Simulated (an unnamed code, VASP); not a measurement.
# HfS2 in two plane-wave programs

Aim: how closely do two programs agree when they are given the same cell, functional and k mesh? Of the first pair: The structure shown is the start of the unnamed-code relaxation below; VASP solves that cell, so the two are compared at the walk's first step.

Main program and level: unnamed code; plane waves, with VASP 6.6.1 beside it; PBE with D3(BJ).

**1. The structure**

The structure is trigonal, space group P-3m1 (No. 164). The conventional cell has a = 3.680 Å, b = 3.680 Å, c = 5.850 Å, α = 90.00°, β = 90.00°, γ = 120.00°. Nearest to S lie 3 Hf at 2.57 Å. Hf has 6 S at 2.57 Å nearest. Farther neighbours and most contacts between anions are not listed.

**2. The unnamed code: relaxation, PBE with D3(BJ)**

The unnamed code runs on its default PAW (the set named soft_2) files.

The two programs are compared at the cell with which this relaxation starts, whose forces are those of its first step.

The input, input.yaml:

```yaml
crystal:
  lattice:
    - [3.68, 0.0, 0.0]
    - [-1.84, 3.1869734859, 0.0]
    - [0.0, 0.0, 5.85]
  atoms:
    - { symbol: S, position: [0.3333333333, 0.6666666667, 0.0] }
    - { symbol: Hf, position: [0.0, 0.0, 0.2478632479] }
    - { symbol: S, position: [0.6666666667, 0.3333333333, 0.4957264957] }
kpoints:
  mp_grid: { grid: [8, 8, 4] }
scf:
  occupations: { method: fixed }
  max_iter: 120
hamiltonian:
  xc: pbe
  dispersion: d3bj
output: {}
relax:
  f_tol: 0.01
  max_steps: 40
  cell: { fix: [a, b, angles] }
```

Run with:

```console
> dft run input.yaml --threads 4 --pin off --max-ram 10240MiB --backend cpu --events-out ev --progress --plain --runs-dir out
```

Numbers of over 12 decimals in the logs are rounded to 6 here.

The program printed:

```text
Engine: dft, x86_64-unknown-linux-gnu
Pseudopotentials: kind: paw
Pseudopotential: S, paw, valence charge 6, recommended cutoff 420 eV (normal), S.paw
Pseudopotential: Hf, paw, valence charge 26, recommended cutoff 420 eV (normal), Hf.paw
Functional definition: PBE
  parameter kappa = 0.804
  parameter beta = 0.066725
  exchange = pbe_x(kappa = kappa, mu = beta*pi^2/3)
  correlation = pbe_c(beta = beta)
Crystal: 3 atoms, lattice volume = 68.609 Å³
Basis set: ecut = 420 eV, 1363 PW (Γ), exchange–correlation on 50×50×80 points (8 copies of the dense FFT grid, shifted against one another)
Bands: 23, of which v1, the nominal top of the filled ones, is band 19 counted from 1 (18 counted from 0)
Symmetry: 12 space group operations
Space group: P-3m1 (ITA 164), of the structure as read, at distance tolerance 4.1e-5 Å
k-points: 35 of 256
Non-local potential: S, projectors of the file, l = 0: 2, l = 1: 2, l = 2: 2
Non-local potential: Hf, projectors of the file, l = 0: 3, l = 1: 2, l = 2: 2, l = 3: 3
PAW form: soft (Blöchl's): semilocal exchange-correlation on the pseudo side does not see the compensation charge
PAW one-centre angular grid: S, 110 points (default); XC on 64 Gauss nodes
PAW one-centre angular grid: Hf, 590 points (default); XC on 64 Gauss nodes
Initial density: superposition of atomic densities (neutral atoms: chi_scale 0, normalization atom), corrected by the library's trained network
Initial wavefunctions: pseudopotential atomic-orbital guess
Functional: x = pbe(κ = 0.804, μ = 0.219515), c = pbe(β = 0.066725)
SCF iter   1: F=—  HF=-17531.124878 eV  |F-HF|=—  |Δ(HF+E_count)|=         —  Δρ=1.45e-3  dr2=9.24e-4  ethr=1.77e-3  ⟨swp⟩=4.9  Hψ=3021  notcnv=0  defer=66
preconditioner: auto → Resta (q_TF=auto, 2.472 Å⁻¹)  ε∞=5.4  [insulator: Δε(μ)=1.000 eV  Ē_g=11.672 eV  n_scr=22 (ndim 8)  ℏωp=24.6 eV  f_vac=0.064  ε∞_Penn≈5.4]
SCF iter   2: F=—  HF=-17531.124562 eV  |F-HF|=—  |Δ(HF+E_count)|=   3.16e-4  Δρ=8.31e-4  dr2=2.55e-4  ethr=2.43e-6  ⟨swp⟩=2.2  Hψ=1838  notcnv=0  defer=70
SCF iter   3: F=—  HF=-17531.124848 eV  |F-HF|=—  |Δ(HF+E_count)|=   2.85e-4  Δρ=1.40e-4  dr2=1.53e-5  ethr=6.72e-7  ⟨swp⟩=2.0  Hψ=1373  notcnv=0  defer=68
SCF iter   4: F=—  HF=-17531.124908 eV  |F-HF|=—  |Δ(HF+E_count)|=   6.03e-5  Δρ=8.93e-5  dr2=8.84e-6  ethr=4.04e-8  ⟨swp⟩=2.0  Hψ=1461  notcnv=0
SCF iter   5: F=—  HF=-17531.124913 eV  |F-HF|=—  |Δ(HF+E_count)|=   5.36e-6  Δρ=4.37e-5  dr2=1.51e-6  ethr=2.33e-8  ⟨swp⟩=2.0  Hψ=1320  notcnv=0  defer=1
SCF iter   6: F=—  HF=-17531.124915 eV  |F-HF|=—  |Δ(HF+E_count)|=   1.48e-6  Δρ=1.55e-5  dr2=1.88e-7  ethr=3.97e-9  ⟨swp⟩=2.0  Hψ=1278  notcnv=0  defer=2
SCF iter   7: F=-17531.124915 eV  HF=-17531.124915 eV  |F-HF|=2.40e-8  |Δ(HF+E_count)|=   4.34e-7  Δρ=4.88e-6  dr2=2.52e-8  ethr=2.63e-10  ⟨swp⟩=4.3  Hψ=2851  notcnv=0
SCF 1 converged in 7 iterations: F = -17531.124915 eV  dr2 = 2.52e-8
  greatest PAW one-centre occupation: 0.999 electrons in one spin orbital (limit 2), on the Hf atom at site 1 (counted from 0), in its partial waves of l = 0
relax step   1: F+E_penalty+E_count = -17531.12491521 eV  Δ(F+E_penalty+E_count) = +0.000e0 eV  max|allowed force component| = 2.790e-1 eV/Å  Δτ_max = 0.0000 Å  P = -3.662 GPa  Ω = 68.609 Å³  fix = [a, b, alpha, beta, gamma]  reactions: a -4.282, b -4.282 GPa  (7 SCF iters, dr2 threshold 1.00e-7 eV, accepted)
[...]
relax step   2: F+E_penalty+E_count = -17531.12389054 eV  Δ(F+E_penalty+E_count) = +1.025e-3 eV  max|allowed force component| = 3.658e-1 eV/Å  Δτ_max = 0.0364 Å  P = -0.550 GPa  Ω = 67.634 Å³  energy of the carried Pulay correction = +1.328e-4 eV  fix = [a, b, alpha, beta, gamma]  (6 SCF iters, dr2 threshold 3.00e-7 eV, rejected (line search))
[...]
relax step   3: F+E_penalty+E_count = -17531.13344225 eV  Δ(F+E_penalty+E_count) = -8.527e-3 eV  max|allowed force component| = 3.360e-2 eV/Å  Δτ_max = 0.0121 Å  P = -2.482 GPa  Ω = 68.136 Å³  energy of the carried Pulay correction = +6.428e-5 eV  fix = [a, b, alpha, beta, gamma]  reactions: a -3.353, b -3.353 GPa  (9 SCF iters, accepted)
[...]
relax step   4: F+E_penalty+E_count = -17531.13551870 eV  Δ(F+E_penalty+E_count) = -2.076e-3 eV  max|allowed force component| = 4.591e-3 eV/Å  Δτ_max = 0.0155 Å  P = -2.094 GPa  Ω = 67.126 Å³  energy of the carried Pulay correction = +2.028e-4 eV  fix = [a, b, alpha, beta, gamma]  reactions: a -3.144, b -3.144 GPa  (6 SCF iters, dr2 threshold 3.00e-7 eV, accepted)
[...]
relax step   5: F+E_penalty+E_count = -17531.13533232 eV  Δ(F+E_penalty+E_count) = +1.864e-4 eV  max|allowed force component| = 4.727e-3 eV/Å  Δτ_max = 0.0000 Å  P = -2.095 GPa  Ω = 67.126 Å³  fix = [a, b, alpha, beta, gamma]  reactions: a -3.144, b -3.144 GPa  stress off target by 2.83e-3 GPa on what of the cell is left free  SCF on the basis re-selected at this cell (its energy is not comparable with the rows above)  (7 SCF iters)
basis re-selected at this cell: Δ(F+E_penalty+E_count) = +1.864e-4 eV, ΔP = -0.000 GPa vs the last step (what re-selecting the basis moved, of the pressure what is left beyond the Pulay correction that the steps carried, after the strain that the cell walked since its last selection, with what the two solves' SCF thresholds leave and, on support functions, any second-order correction that the steps lacked; it is no m [...]
SCF converged after 7 iterations
Free energy (F): -17531.135332 eV
Harris-Foulkes:  -17531.135332 eV  (|F-HF|=3.64e-12)
Internal energy: -17531.135332 eV  (E = F + TS)
E sigma→0 (E₀):  -17531.135332 eV
Fermi energy:    9.258221 eV
--- Per-component energies (eV) ---
  E_band       = -210.250734
  E_kinetic    = 633.409929
  E_local      = -8033.614399  (includes V_loc(G=0)·N_el)
  E_nonlocal   = -1187.016723
  E_hartree    = 3700.821189
  E_xc         = -493.783133
  E_vxc        = -440.380349  (∫ρ·V_xc dr)
  E_paw        = -8127.154711  (= ΣΔE_a)
  E_vpaw       = 1415.708382  (= ΣTr[D̂ρ^β])
  E_aug_tail   = 0.000002  (compensation charges beyond the density's cutoff)
  E_ewald      = -4022.810540
  E_disp       = -0.986946  (pairwise vdW)
  E_smearing   = -0.000000  (= −TS)
  E_closure    = 0.000000  (closes the sum)
  Σ components = -17531.135332   (vs F -17531.135332, Δ=0.00e0)
--- Forces (eV/Å), atoms counted from 1 ---
  atom   1  S      0.00000000     0.00000000    -0.00472712
  atom   2  Hf     0.00000000     0.00000000     0.00000000
  atom   3  S      0.00000000     0.00000000     0.00472712
  max |Σ_I F_I| component: 9.25e-18 eV/Å
--- Stress (GPa, compression-positive) ---
       -3.143593       0.000000      -0.000000
        0.000000      -3.143593      -0.000000
        0.000000      -0.000000       0.002833
  P = ⅓ Tr σ = -2.0948 GPa (-20.948 kbar)
--- Relaxed structure (4 steps of the walk, 3 accepted, 1 SCFs on fresh bases) ---
  F+E_penalty+E_count = -17531.13533232 eV   max|allowed force component| = 4.727e-3 eV/Å   (the final SCF, on the basis selected at the relaxed cell)
  cell:  # Å, volume = 67.1258 Å³
    - [3.680000, 0, 0]
    - [-1.840000, 3.186973, 0]
    - [0, 0, 5.723522]
  atoms:
    - { symbol: S, position: [0.333333, 0.666667, -0.000568321] }
    - { symbol: Hf, position: [0, 0, 0.247863] }
    - { symbol: S, position: [0.666667, 0.333333, 0.496295] }
```

The job ended after 2.3 s (4 threads of Intel Xeon 6975P-C (Granite Rapids), shared host; peak memory 0.46 GiB).

**3. VASP: single point, PBE with D3(BJ), start cell, pair 1**

The same cell, functional and mesh now go to VASP, with its own data sets.

Lines of VASP's logs that name or quote its potential files are left out.

The input, INCAR:

```
SYSTEM = HfS2
PREC = Accurate
ENCUT = 400
EDIFF = 1E-06
NELM = 120
ISMEAR = 0
SIGMA = 0.01
LREAL = .FALSE.
ALGO = Normal
GGA = PE
IVDW = 12
NBANDS = 17
LASPH = .TRUE.
LORBIT = 11
LWAVE = .FALSE.
LCHARG = .FALSE.
ISIF = 2
GGA_COMPAT = .FALSE.
EFERMI = MIDGAP
```

The input, POSCAR:

```
HfS2
1.0
    3.6800000000      0.0000000000      0.0000000000
   -1.8400000000      3.1869730000      0.0000000000
    0.0000000000      0.0000000000      5.8500000000
S Hf
2 1
Direct
    0.3333333856      0.6666667713      0.0000000000
    0.6666666144      0.3333332287      0.4957264957
    0.0000000000      0.0000000000      0.2478632479
```

The input, KPOINTS:

```
Automatic mesh
0
Gamma
8 8 4
0 0 0
```

PAW data sets: S and Hf_pv (PBE family, release 64).

Run with:

```console
> mpirun -np 1 vasp_std
```

The program printed:

```text
[banner, memory and clock lines left out]
running    1 mpi-ranks, on    1 nodes
 distrk:  each k-point on    1 cores,    1 groups
 distr:  one band on    1 cores,    1 groups

 POSCAR found type information on POSCAR S Hf
 POSCAR found :  2 types and       3 ions
 LDA part: xc-table for (Slater+PW92), standard interpolation
 POSCAR, INCAR and KPOINTS ok, starting setup
 FFT: planning ... GRIDC
 FFT: planning ... GRID_SOFT
 FFT: planning ... GRID
 WAVECAR not read
 entering main loop
       N       E                     dE             d eps       ncg     rms          rms(c)
DAV:   1     0.776593280074E+02    0.77659E+02   -0.97837E+03  1190   0.941E+02
DAV:   2    -0.203593336068E+02   -0.98019E+02   -0.96095E+02  1572   0.214E+02
DAV:   3    -0.247467529730E+02   -0.43874E+01   -0.43770E+01  1565   0.418E+01
DAV:   4    -0.248001488534E+02   -0.53396E-01   -0.53373E-01  1656   0.529E+00
DAV:   5    -0.248012704362E+02   -0.11216E-02   -0.11214E-02  1653   0.706E-01    0.460E+01
DAV:   6    -0.229708763399E+02    0.18304E+01   -0.51739E+00  1352   0.108E+01    0.351E+01
DAV:   7    -0.229192417829E+02    0.51635E-01   -0.15021E+00  1614   0.711E+00    0.468E+00
DAV:   8    -0.228785266580E+02    0.40715E-01   -0.21024E-01  1450   0.257E+00    0.157E+00
DAV:   9    -0.228748861645E+02    0.36405E-02   -0.23918E-02  1535   0.926E-01    0.644E-01
DAV:  10    -0.228750142448E+02   -0.12808E-03   -0.33525E-03  1524   0.308E-01    0.296E-01
DAV:  11    -0.228750668404E+02   -0.52596E-04   -0.79979E-05  1517   0.689E-02    0.148E-01
DAV:  12    -0.228750679808E+02   -0.11404E-05   -0.20966E-05  1511   0.239E-02    0.233E-02
DAV:  13    -0.228750700257E+02   -0.20449E-05   -0.54701E-06  1484   0.128E-02    0.561E-03
DAV:  14    -0.228750701678E+02   -0.14213E-06   -0.65552E-07  1106   0.514E-03
   1 F= -.23837927E+02 E0= -.23837927E+02  d E =0.000000E+00
```

[end of part 1 of 2]

[Lines on the potential files, build, host, timing and source positions are cut from VASP's logs without a mark.]

[Logs are printed without paths, hosts, clocks, repeated set-up lines and the standing remarks that a program may print on its own settings, such as how far it seeks lower states.]

[Hosts, paths, dates, database ids (printed as entryN), source tags and the programs' standing remarks are cut or masked in the printed files.]

[VASP runs that did not converge can be left out without a line of their own.]
